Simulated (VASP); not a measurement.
Level of theory: PBE GGA, VASP's PBE PAW potentials (set 64) (plane waves; VASP).

The input files of a VASP run:

**POSCAR**
```
PbS
1
    0.0000000000     2.8650357849     2.8650357849
    2.8650357849     0.0000000000     2.8650357849
    2.8650357849     2.8650357849    -0.0000000000
Pb S
1 1
Direct
  0.0000000000   0.0000000000   0.0000000000
  0.5000000000   0.5000000000   0.5000000000
```

### KPOINTS
```
Automatic
0
Gamma
 8 8 8
```

### INCAR
```
LCHARG = F
LWAVE = F
SYSTEM = PbS
IBRION = 2
ALGO = Normal
ENCUT = 500   ! plane-wave cut-off (eV)
NELM = 100   ! most electronic steps
NSW = 40   ! most ionic steps
PREC = Accurate
EDIFF = 1E-6
LREAL = F
ISMEAR = 0   ! Gaussian
PSTRESS = 100
LASPH = T   ! aspherical one-centre terms
ISIF = 3   ! ions, shape and volume
GGA = PE   ! PBE
EDIFFG = -0.02   ! ionic stop
LMAXMIX = 4   ! l cut-off of mixed one-centre charges
SIGMA = 0.05
```

POTCAR, in this order: Pb_d S (PBE.64 set). Program: vasp_std.

Unless said otherwise, spin-orbit coupling is left out, though it shifts the bands of the heavy elements here.

Estimate the energy per atom (σ→0) and band gap (on the k-mesh).

```yaml
energy per atom (σ→0): -4.284 eV/atom
band gap (on the k-mesh): 0.08 eV
```

### OSZICAR
```
...
DAV:   6    -0.856798021143E+01    0.40649E+00   -0.11624E+00  1258   0.964E+00    0.409E+00
DAV:   7    -0.856604391004E+01    0.19363E-02   -0.14615E-01   928   0.235E+00    0.209E+00
DAV:   8    -0.856853007983E+01   -0.24862E-02   -0.12930E-02   932   0.155E+00    0.115E-01
DAV:   9    -0.856848414398E+01    0.45936E-04   -0.18095E-03  1288   0.476E-01    0.109E-01
DAV:  10    -0.856857811961E+01   -0.93976E-04   -0.24089E-04   908   0.149E-01    0.370E-02
DAV:  11    -0.856858947724E+01   -0.11358E-04   -0.84877E-05  1124   0.121E-01    0.277E-02
DAV:  12    -0.856859004181E+01   -0.56457E-06   -0.52019E-06   974   0.191E-02
   1 F= -.56329043E+01 E0= -.56327845E+01  d E =-.563290E+01
```

The compound is PbS, kept in the rock salt structure, though real PbS is orthorhombic at this pressure. It was relaxed first under an external pressure of 10 GPa. With PSTRESS set, F and E0 in the last line of OSZICAR are enthalpies, which include the pV term; the energy per atom given above leaves it out.
